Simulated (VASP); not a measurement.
Input:

```
CELL_PARAMETERS angstrom
      1.66077    -2.87653     0.00000
      1.66077     2.87653     0.00000
      0.00000     0.00000    13.61744
ATOMIC_POSITIONS crystal
  Mo 0.33333 0.66667 0.25000
  Mo 0.66667 0.33333 0.75000
  Se 0.33333 0.66667 0.87160
  Se 0.66667 0.33333 0.37160
  Se 0.66667 0.33333 0.12840
  Se 0.33333 0.66667 0.62840
```

The numbers are results of r2SCAN meta-GGA, VASP's PBE PAW potentials (set 64) (plane waves; VASP), not measurements. Numerical set-up: 520 eV cut-off, 9×9×2 Γ-centred mesh, tetrahedra with Blöchl corrections, potentials Mo_sv Se.

The path is coarsely sampled, so an indirect gap can come out somewhat too large.

Question: Predict the energy per atom (σ→0), band gap (over mesh and band path) with the smallest direct gap where there is one.

Answer: 
```yaml
band gap (over mesh and band path): 1.21 eV
smallest direct gap (over mesh and band path): 1.47 eV
energy per atom (σ→0): -1831.6 kJ/mol of atoms
```

The compound is MoSe2 in the 2H layered structure. It was relaxed first, which changed the volume by +7 %.
